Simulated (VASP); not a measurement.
# O on Ag(111): which site?, part 4 of 7

Aim: adsorption energies of O on the high-symmetry sites of Ag(111), at a coverage of 1/4.

VASP 6.6.1, plane waves and PAW; the level of theory is named at each step.

So far. Step 3 (Relaxing the slab): The run ended after 7 ionic steps, 0.007 eV below its first step, once the forces on the free atoms met EDIFFG = -0.03. Step 4 (Vacuum level and density of states): The vacuum level lies 4.49 eV above the Fermi level at the upper face; both faces agree, as the slab has next to no dipole.

## 5. Relaxing the adsorbate, site ontop

This step: PBE; plane waves and PAW (Ag, O) (VASP 6.6.1).

System of this step: Ag12O (Ag(111)). The cell holds 13 atoms: 12 Ag and 1 O. Its edges and angles: a = 5.862 Å, b = 5.862 Å, c = 19.787 Å, α = 90.0°, β = 90.0°, γ = 60.0°. It derives from Ag. O over the ontop site of Ag(111). Vacuum lies along c.

The adsorbate starts over a high-symmetry site, and it relaxes with the upper layers within that symmetry.

Contents of INCAR:

```
SYSTEM = Ag12O
PREC = Normal
ENCUT = 440
EDIFF = 1E-05
NELM = 120
ISMEAR = 1
SIGMA = 0.15
LREAL = Auto
ALGO = Fast
GGA = PE
NBANDS = 85
LASPH = .TRUE.
LORBIT = 11
LWAVE = .FALSE.
LCHARG = .FALSE.
KPAR = 4
IBRION = 2
NSW = 50
ISIF = 2
EDIFFG = -0.03
POTIM = 0.4
MAXMIX = 40
IDIPOL = 3
LDIPOL = .TRUE.
DIPOL = 0.5 0.5 0.515
```

Contents of POSCAR:

```
Ag12O
1.0
    5.8624623566      0.0000000000      0.0000000000
    2.9312311783      5.0770413295      0.0000000000
    0.0000000000      0.0000000000     19.7866804700
Ag O
12 1
Selective dynamics
Direct
    0.1666666700      0.1666666700      0.3790428600  F F F
    0.6666666700      0.1666666700      0.3790428600  F F F
    0.1666666700      0.6666666700      0.3790428600  F F F
    0.6666666700      0.6666666700      0.3790428600  F F F
    0.8333333300      0.3333333300      0.4985386100  T T T
    0.3333333300      0.3333333300      0.4985386100  T T T
    0.8333333300      0.8333333300      0.4985386100  T T T
    0.3333333300      0.8333333300      0.4985386100  T T T
    0.0000000000      0.0000000000      0.6181420100  T T T
    0.5000000000      0.0000000000      0.6181420100  T T T
    0.0000000000      0.5000000000      0.6181420100  T T T
    0.5000000000      0.5000000000      0.6181420100  T T T
    0.0000000000      0.0000000000      0.7141662000  T T T
```

Contents of KPOINTS:

```
Automatic mesh
0
Gamma
6 6 1
0 0 0
```

Potentials, in the order of the species: Ag and O (PBE family, release 64).

Started as:

```console
> mpirun -np 4 vasp_std
```

Log:

```text
[banner, memory and clock lines left out]
running    4 mpi-ranks, on    1 nodes
 distrk:  each k-point on    1 cores,    4 groups
 distr:  one band on    1 cores,    1 groups

 POSCAR found type information on POSCAR AgO
 POSCAR found :  2 types and      13 ions
 LDA part: xc-table for (Slater+PW92), standard interpolation
 POSCAR, INCAR and KPOINTS ok, starting setup
 FFT: planning ... GRIDC
 FFT: planning ... GRID_SOFT
 FFT: planning ... GRID
 WAVECAR not read
 entering main loop
       N       E                     dE             d eps       ncg     rms          rms(c)
DAV:   1     0.812854608357E+03    0.81285E+03   -0.58278E+04  1206   0.123E+03
DAV:   2     0.368860761492E+01   -0.80917E+03   -0.76779E+03  1309   0.283E+02
DAV:   3    -0.397315232442E+02   -0.43420E+02   -0.42392E+02  1338   0.599E+01
DAV:   4    -0.406474137320E+02   -0.91589E+00   -0.91366E+00  1319   0.903E+00
DAV:   5    -0.406641538241E+02   -0.16740E-01   -0.16733E-01  1374   0.122E+00    0.202E+01
RMM:   6    -0.463512154231E+02   -0.56871E+01   -0.15195E+01  1194   0.139E+01    0.306E+01
RMM:   7    -0.367745373351E+02    0.95767E+01   -0.13371E+01  1195   0.895E+00    0.134E+01
RMM:   8    -0.342224775836E+02    0.25521E+01   -0.13940E+00  1192   0.361E+00    0.729E+00
RMM:   9    -0.338577802927E+02    0.36470E+00   -0.97803E-01  1208   0.249E+00    0.638E+00
RMM:  10    -0.336348151810E+02    0.22297E+00   -0.32374E-01  1199   0.154E+00    0.375E+00
RMM:  11    -0.335684219329E+02    0.66393E-01   -0.24568E-01  1216   0.101E+00    0.223E+00
RMM:  12    -0.335207779600E+02    0.47644E-01   -0.28194E-02  1194   0.400E-01    0.361E-01
RMM:  13    -0.335258525124E+02   -0.50746E-02   -0.33068E-03  1195   0.187E-01    0.720E-01
RMM:  14    -0.335245658846E+02    0.12866E-02   -0.83122E-03  1233   0.188E-01    0.620E-01
RMM:  15    -0.335215892792E+02    0.29766E-02   -0.21773E-03  1224   0.958E-02    0.491E-02
RMM:  16    -0.335218085282E+02   -0.21925E-03   -0.35318E-04  1166   0.433E-02    0.127E-01
RMM:  17    -0.335217375726E+02    0.70956E-04   -0.32067E-04  1143   0.337E-02    0.224E-02
RMM:  18    -0.335219488016E+02   -0.21123E-03   -0.14092E-04  1006   0.240E-02    0.222E-02
RMM:  19    -0.335220917527E+02   -0.14295E-03   -0.42838E-05   799   0.124E-02    0.992E-03
RMM:  20    -0.335221634162E+02   -0.71664E-04   -0.13587E-05   743   0.700E-03    0.352E-03
RMM:  21    -0.335221868833E+02   -0.23467E-04   -0.37122E-06   552   0.392E-03    0.340E-03
RMM:  22    -0.335221884854E+02   -0.16021E-05   -0.17275E-06   362   0.298E-03
   1 F= -.33522188E+02 E0= -.33512803E+02  d E =-.335222E+02
 curvature:   0.00 expect dE= 0.000E+00 dE for cont linesearch  0.000E+00
 trial: gam= 0.00000 g(F)=  0.449E-01 g(S)=  0.000E+00 ort = 0.000E+00 (trialstep = 0.100E+01)
 search vector abs. value=  0.449E-01
 bond charge predicted
       N       E                     dE             d eps       ncg     rms          rms(c)
DAV:   1    -0.335244475468E+02   -0.22607E-02   -0.11180E+01  1235   0.101E+01    0.108E+00
RMM:   2    -0.335427397736E+02   -0.18292E-01   -0.18361E-01  1194   0.151E+00    0.111E+00
RMM:   3    -0.335724592151E+02   -0.29719E-01   -0.62995E-02  1195   0.711E-01    0.184E+00
RMM:   4    -0.335518078249E+02    0.20651E-01   -0.59389E-03  1198   0.280E-01    0.130E+00
RMM:   5    -0.335388061942E+02    0.13002E-01   -0.50492E-03  1206   0.188E-01    0.379E-01
RMM:   6    -0.335384503659E+02    0.35583E-03   -0.17447E-03  1216   0.103E-01    0.648E-02
RMM:   7    -0.335386028033E+02   -0.15244E-03   -0.28409E-04  1143   0.506E-02    0.148E-02
RMM:   8    -0.335386198140E+02   -0.17011E-04   -0.61838E-05   858   0.239E-02    0.830E-03
RMM:   9    -0.335386443714E+02   -0.24557E-04   -0.29727E-05   769   0.128E-02    0.337E-02
RMM:  10    -0.335386461434E+02   -0.17720E-05   -0.11913E-05   701   0.789E-03
   2 F= -.33538646E+02 E0= -.33529387E+02  d E =-.164577E-01
[... from here on, the cycles between the ionic steps are left out ...]
   3 F= -.33539398E+02 E0= -.33530106E+02  d E =-.172093E-01
   4 F= -.33539397E+02 E0= -.33530111E+02  d E =-.172082E-01
   5 F= -.33542235E+02 E0= -.33532968E+02  d E =-.283867E-02
   6 F= -.33549805E+02 E0= -.33540568E+02  d E =-.104088E-01
   7 F= -.33559703E+02 E0= -.33550568E+02  d E =-.203062E-01
   8 F= -.33560709E+02 E0= -.33551620E+02  d E =-.213123E-01
   9 F= -.33562999E+02 E0= -.33553828E+02  d E =-.228962E-02
  10 F= -.33563157E+02 E0= -.33554000E+02  d E =-.244797E-02
  11 F= -.33562325E+02 E0= -.33553164E+02  d E =0.831996E-03
 trial-energy change:    0.000832  1 .order    0.001086   -0.004743    0.006916
 step:   1.3404(harm=  1.2421)  dis= 0.00398  next Energy=   -33.564220 (dE=-0.106E-02)
 bond charge predicted
       N       E                     dE             d eps       ncg     rms          rms(c)
DAV:   1    -0.335623826224E+02   -0.62260E-04   -0.21644E+00  1235   0.466E+00    0.264E-01
RMM:   2    -0.335637766111E+02   -0.13940E-02   -0.16070E-02  1198   0.587E-01    0.358E-02
RMM:   3    -0.335639851650E+02   -0.20855E-03   -0.20589E-03  1204   0.215E-01    0.246E-02
RMM:   4    -0.335640292014E+02   -0.44036E-04   -0.42638E-04  1229   0.918E-02    0.117E-02
RMM:   5    -0.335640478995E+02   -0.18698E-04   -0.11492E-04  1163   0.448E-02    0.838E-03
RMM:   6    -0.335640528154E+02   -0.49158E-05   -0.23267E-05   729   0.194E-02
  12 F= -.33564053E+02 E0= -.33554892E+02  d E =-.895849E-03
 curvature:  -1.13 expect dE=-0.163E-03 dE for cont linesearch -0.147E-05
 trial: gam= 0.16336 g(F)=  0.144E-03 g(S)=  0.000E+00 ort = 0.607E-04 (trialstep = 0.271E+01)
 search vector abs. value=  0.240E-03
 reached required accuracy - stopping structural energy minimisation
```

It took 7.3 min on 4 MPI ranks of AMD EPYC 7R43, shared host; peak memory 1.8 GiB.

Parts of OUTCAR (step 5):

```text
   k-points           NKPTS =      7   k-points in BZ     NKDIM =      7   number of bands    NBANDS=     85

   NELECT =     138.0000    total number of electrons

 dipolmoment           0.000000      0.000000      0.353733 electrons x Angstroem

 E-fermi :  -0.5179

 k-point     1 :       0.0000    0.0000    0.0000
  band No.  band energies     occupation
    ...
     63      -3.1895      2.00000
     64      -1.8794      2.00000
     65      -1.4014      2.00000
     66      -1.4009      2.00000
     67      -0.6894      2.06864
     68      -0.1144     -0.00095
     69       0.0095     -0.00001
     70       0.0095     -0.00001
     71       0.6534     -0.00000
     72       0.7325     -0.00000
    ...

  Total       -3.0907202     -3.0907202      0.0705851      0.0000000      0.0000000      0.0000000
  in kB       -8.4082683     -8.4082683      0.1920259      0.0000000      0.0000000      0.0000000
  external PRESSURE =      -5.5415036 kB  Pullay stress =       0.0000000 kB

 POSITION                                       TOTAL-FORCE (eV/Angst)
 -----------------------------------------------------------------------------------
      1.46562      0.84617      7.50000        -0.004827     -0.002787      0.001775
      4.39685      0.84617      7.50000         0.004827     -0.002787      0.001775
      2.93123      3.38469      7.50000        -0.000000      0.005574      0.001775
      5.86246      3.38469      7.50000        -0.000000     -0.000000      0.002689
      5.86246      1.70513      9.87363         0.000000     -0.005592     -0.024049
      2.93123      1.69235      9.90369        -0.000000     -0.000000      0.025831
      7.31701      4.22448      9.87363         0.004843      0.002796     -0.024049
      4.40791      4.22448      9.87363        -0.004843      0.002796     -0.024049
      0.00000      0.00000     12.11844        -0.000000     -0.000000      0.027266
      2.93123      0.00205     12.29038        -0.000000     -0.001655      0.008964
      1.46739      2.53750     12.29038        -0.001433      0.000827      0.008964
      4.39507      2.53750     12.29038         0.001433      0.000827      0.008964
      0.00000      0.00000     14.06645        -0.000000     -0.000000     -0.015855
 -----------------------------------------------------------------------------------
    total drift:                                0.000046      0.000027      0.015232

  FREE ENERGIE OF THE ION-ELECTRON SYSTEM (eV)
  ---------------------------------------------------
  free  energy   TOTEN  =       -33.5640528154 eV

  energy  without entropy=      -33.5365693491  energy(sigma->0) =      -33.55489166

 vacuum level on the upper side and lower side of the slab         6.023         3.885

[... 7 parts as in an earlier step ...]

[... 10 further parts left out ...]
```

CONTCAR:

```
Ag12O
   1.00000000000000
     5.8624623566000000    0.0000000000000000    0.0000000000000000
     2.9312311783000000    5.0770413295000001    0.0000000000000000
     0.0000000000000000    0.0000000000000000   19.7866804700000003
  Ag              O
    12     1
Selective dynamics
Direct
     0.1666666699999979    0.1666666699999979    0.3790428599999984   F   F   F
     0.6666666699999979    0.1666666699999979    0.3790428599999984   F   F   F
     0.1666666699999979    0.6666666699999979    0.3790428599999984   F   F   F
     0.6666666699999979    0.6666666699999979    0.3790428599999984   F   F   F
     0.8320748940099043    0.3358502019801974    0.4990039780151525   T   T   T
     0.3333333300000021    0.3333333300000021    0.5005229840756721   T   T   T
     0.8320748940099043    0.8320748940099043    0.4990039780151525   T   T   T
     0.3358502019801974    0.8320748940099043    0.4990039780151525   T   T   T
     0.0000000000000000    0.0000000000000000    0.6124544966251992   T   T   T
     0.4997984119856103    0.0004031760287795    0.6211440118841064   T   T   T
     0.0004031760287795    0.4997984119856103    0.6211440118841064   T   T   T
     0.4997984119856103    0.4997984119856103    0.6211440118841064   T   T   T
     0.0000000000000000    0.0000000000000000    0.7109049017957985   T   T   T
```

Relaxation path:

| step | energy less that of the first step (eV) | largest force (eV/Å) |
| --- | --- | --- |
| 1 | 0.0000 | 0.8972 |
| 2 | -0.0165 | 0.3441 |
| 3 | -0.0172 | 0.1944 |
| 4 | -0.0172 | 0.2138 |
| 5 | -0.0200 | 0.1889 |
| 6 | -0.0276 | 0.1474 |
| 7 | -0.0375 | 0.0789 |
| 8 | -0.0385 | 0.1101 |
| 9 | -0.0408 | 0.1838 |
| 10 | -0.0410 | 0.1407 |
| 11 | -0.0401 | 0.2169 |
| 12 | -0.0419 | 0.0273 |

The atoms that moved most (Å):

| atom | dx | dy | dz | length |
| --- | --- | --- | --- | --- |
| Ag9 | 0.000 | 0.000 | -0.113 | 0.113 |
| O13 | 0.000 | 0.000 | -0.065 | 0.065 |
| Ag11 | 0.002 | -0.001 | 0.059 | 0.059 |
| Ag12 | -0.002 | -0.001 | 0.059 | 0.059 |
| Ag10 | 0.000 | 0.002 | 0.059 | 0.059 |
| Ag6 | 0.000 | 0.000 | 0.039 | 0.039 |
| Ag7 | -0.011 | -0.006 | 0.009 | 0.016 |
| Ag8 | 0.011 | -0.006 | 0.009 | 0.016 |

The relaxed structure:

```xyz
13
Lattice="5.8625 0.0000 0.0000 2.9312 5.0770 0.0000 0.0000 0.0000 19.7867" Properties=species:S:1:pos:R:3
Ag    1.4656    0.8462    7.5000
Ag    4.3968    0.8462    7.5000
Ag    2.9312    3.3847    7.5000
Ag    5.8625    3.3847    7.5000
Ag    5.8625    1.7051    9.8736
Ag    2.9312    1.6923    9.9037
Ag    7.3170    4.2245    9.8736
Ag    4.4079    4.2245    9.8736
Ag    0.0000    0.0000   12.1184
Ag    2.9312    0.0020   12.2904
Ag    1.4674    2.5375   12.2904
Ag    4.3951    2.5375   12.2904
O     0.0000    0.0000   14.0664
```

Numbers from this step:

| Property | Result |
| --- | --- |
| electronic cycles | 90 |
| electrons | 138 |
| free energy (TOTEN) | -33.56 eV |
| energy at zero smearing | -33.55 eV |
| Fermi energy | -0.5179 eV |
| dipole moment | 0, 0, 0.3537 e·Å |

The run ended after 12 ionic steps, 0.042 eV below its first step, once the forces on the free atoms met EDIFFG = -0.03.

VASP counts the dipole in electrons times Å, so a positive number points the physical dipole along −c.

[end of part 4 of 7]

[Lines on the potential files, build, host, timing and source positions are cut from VASP's logs without a mark.]

[Logs are printed without paths, hosts, clocks, repeated set-up lines and the standing remarks that a program may print on its own settings, such as how far it seeks lower states.]

[Hosts, paths, dates, database ids (printed as entryN), source tags and the programs' standing remarks are cut or masked in the printed files.]

[Runs that stopped without an error message from VASP are left out.]

[In band tables of VASP the shares of atoms and orbitals are scaled to a sum of 1 inside the atoms' spheres.]
